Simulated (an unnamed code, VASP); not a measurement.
## One calculation of TaGe4, two programs

File INCAR:

```
PREC     = Accurate       # precision mode
ENCUT    = 600            # plane-wave cutoff, eV
EDIFF    = 1E-7           # SCF threshold, eV
ISMEAR   = 0              # smearing method
SIGMA    = 0.1            # smearing width, eV
LREAL    = False          # projectors in reciprocal space
LASPH    = True           # aspherical terms in the spheres
NELM     = 80             # most SCF steps
ALGO     = Normal         # electronic algorithm
ISIF     = 3              # what is computed and relaxed
LWAVE    = False          # write WAVECAR
LCHARG   = False          # write CHGCAR
GGA      = PE             # functional
IBRION   = 2              # ionic algorithm
NSW      = 90             # ionic steps
EDIFFG   = -0.04          # ionic threshold
```

The input KPOINTS:

```
Automatic mesh
0
Gamma
  4 4 4
```

The input POSCAR:

```
TaGe4
1.0
    4.5690922200      0.0000000000      0.0000000000
    0.0000000000      4.5690922200      0.0000000000
    0.0000000000      0.0000000000      4.5690922200
Ta Ge
1 4
Direct
    0.5000000000      0.5000000000      0.5000000000
    0.0000000000      0.0000000000      0.0000000000
    0.5000000000      0.5000000000      0.0000000000
    0.5000000000      0.0000000000      0.5000000000
    0.0000000000      0.5000000000      0.5000000000
```

Input for the unnamed code:

```yaml
crystal:
  lattice:
    - [4.56909222, 0.0, 0.0]
    - [0.0, 4.56909222, 0.0]
    - [0.0, 0.0, 4.56909222]
  atoms:
    - { symbol: Ta, position: [0.5, 0.5, 0.5] }
    - { symbol: Ge, position: [0.0, 0.0, 0.0] }
    - { symbol: Ge, position: [0.5, 0.5, 0.0] }
    - { symbol: Ge, position: [0.5, 0.0, 0.5] }
    - { symbol: Ge, position: [0.0, 0.5, 0.5] }
basis:
  ecutwfc: 420
kpoints:
  mp_grid: { grid: [4, 4, 4] }
hamiltonian:
  xc: pbe
scf:
  occupations: { method: gaussian, width: 0.1 }
  lower_state_search: "off"
output:
  forces: true
  stress: true
  eigenvalues: true
relax:
  adjacent_minimum: "off"
  f_tol: 0.04
  max_steps: 70
  cell: { stress_tol: 0.4 }
```

Change from the starting cell: species swapped into the Ni4N type (Pm-3m, No. 221).

Alike in both runs: task relaxation of cell and atoms; functional PBE; k mesh 4 × 4 × 4; occupations gaussian, width 0.1 eV; no spin polarisation.

|  | VASP | unnamed code |
| --- | --- | --- |
| version | VASP 6.6.1 | unnamed code |
| potentials or method | VASP PAW PBE potentials, release 64 (Ta_pv, Ge_d) | scalar-relativistic, plane waves, PAW |
| plane-wave cutoff (eV) | 600 | 420 |
| valence electrons in the cell | 67 | 69 |

VASP gave:

| Item | Value |
| --- | --- |
| gap on the k mesh at the Fermi level, each at its own relaxed structure (eV) | none |
| relaxed volume (Å³/atom) | 25.63 |
| relaxed cell length with the largest relative difference (Å) | 5.041 |
| energy change over the relaxation (meV/atom) | -527 |

Q: Which values does the unnamed code return?

A: gap on the k mesh at the Fermi level, each at its own relaxed structure (eV): none; relaxed volume (Å³/atom): 25.57; relaxed cell length with the largest relative difference (Å): 5.038; energy change over the relaxation (meV/atom): -523.

A gap of «none» marks a metal or a gap that the smearing closes. The two sets of potentials don't hold the same shells in valence.

Caveats: the volume moved by over 15 % (VASP). The runs have no spin-orbit coupling, so splittings on Ta are missing.

Cost of the runs:

|  | unnamed code | VASP |
| --- | --- | --- |
| wall time | 26 s | not given |
| run on | 1 thread | 1 core |
| processor | Arm Neoverse V2 | Intel Xeon Platinum 8259CL (Skylake/Cascade Lake) |
| launch command | `dft run input.yaml --threads 1 --pin off --max-ram 2560MiB --backend cpu --events-out ev --progress --plain --runs-dir out` | `mpirun -np 1 vasp_std > vasp.out` |

Each run was timed once on a shared host, so it is rough. The unnamed code's time covers its whole relaxation, of 8 steps. The unnamed code was a development build.
